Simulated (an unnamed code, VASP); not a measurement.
**One calculation of Sr2CN2F2, two programs**

File INCAR:

```
SYSTEM = Sr2CN2F2
  PREC = Accurate
  ENCUT = 520
  EDIFF = 1E-6
  ISMEAR = -1
  SIGMA = 0.0274
  LREAL = .False.
  LASPH = .True.
  NELM = 100
  ALGO = Normal
  ISIF = 2
  LWAVE = .False.
  LCHARG = .False.
  GGA = PE
  NBANDS = 33
```

Contents of KPOINTS:

```
Automatic mesh
0
Gamma
  5 5 3
  0 0 0
```

File POSCAR:

```
Sr2CN2F2
1.0
    0.0000000000      3.8675470000      0.0000000000
    4.3774670000     -1.9337740000      0.0000000000
    0.8996500000      0.0000000000     -6.5345150000
N C F Sr
2 1 2 2
Direct
    0.1156000000      0.2312000000      0.5542000000
    0.8844000000      0.7688000000      0.4458000000
    0.0000000000      0.0000000000      0.5000000000
    0.3704100000      0.7408200000      0.8517300000
    0.6295900000      0.2591800000      0.1482700000
    0.3176600000      0.6353200000      0.2707900000
    0.6823400000      0.3646800000      0.7292100000
```

Input for the unnamed code:

```yaml
crystal:
  lattice:
    - [0.0, 3.867547, 0.0]
    - [4.377467, -1.933774, 0.0]
    - [0.89965, 0.0, -6.534515]
  atoms:
    - { symbol: "N", position: [0.1156, 0.2312, 0.5542] }
    - { symbol: "N", position: [0.8844, 0.7688, 0.4458] }
    - { symbol: C, position: [0.0, 0.0, 0.5] }
    - { symbol: F, position: [0.37041, 0.74082, 0.85173] }
    - { symbol: F, position: [0.62959, 0.25918, 0.14827] }
    - { symbol: Sr, position: [0.31766, 0.63532, 0.27079] }
    - { symbol: Sr, position: [0.68234, 0.36468, 0.72921] }
  symmetry: { tolerance: 0.0003 }
kpoints:
  mp_grid: { grid: [5, 5, 3], shift: [0, 0, 0] }
magnetization:
  spin_polarized: false
scf:
  occupations: { method: fermi_dirac, width: 0.0274 }
hamiltonian:
  pseudopotentials: { kind: paw }
  xc: pbe
basis:
  ecutwfc: 420
output:
  forces: true
  stress: true
  eigenvalues: true
```

The cell was built by a generator and needn't be a form met in nature.

Alike in both runs: task single point; functional PBE; k mesh 5 × 5 × 3; occupations fermi-dirac, width 0.0274 eV; no spin polarisation.

```csv
,VASP,unnamed code
version,VASP 6.6.1,unnamed code
potentials or method,"VASP PAW PBE potentials, release 64 (N, C, F, Sr_sv)",PAW plane waves
plane-wave cutoff (eV),520,420
valence electrons in the cell,48,48
```

|  | VASP | unnamed code | unnamed code less VASP |
| --- | --- | --- | --- |
| gap on the k mesh at the Fermi level (eV) | 4.79 | 4.79 | +0.003 |
| pressure (GPa) | 22.6 | 21.7 | -0.92 |
| largest component of the traceless stress (GPa) | 21.55 | 20.55 | -0.998 |
| rms of the force components (eV/Å) | 4.034 | 3.872 | -0.1618 |

Atom by atom the forces differ by 0.163 eV/Å (rms over components). With one functional, cell and mesh, what is left measures potentials, basis and numerics.

Caveats: the standard files for N, O and F lose accuracy on very short bonds; so large a pressure means that the cell lies far from this level's equilibrium, or that cutoff or potentials fall short (VASP); an odd mesh through Γ misses points on the zone boundary, where band edges often lie; forces of over 1 eV/Å show positions far from the minimum, so gaps and moduli don't describe the material at rest. PBE gaps usually lie below the measured ones, often by a third to a half.
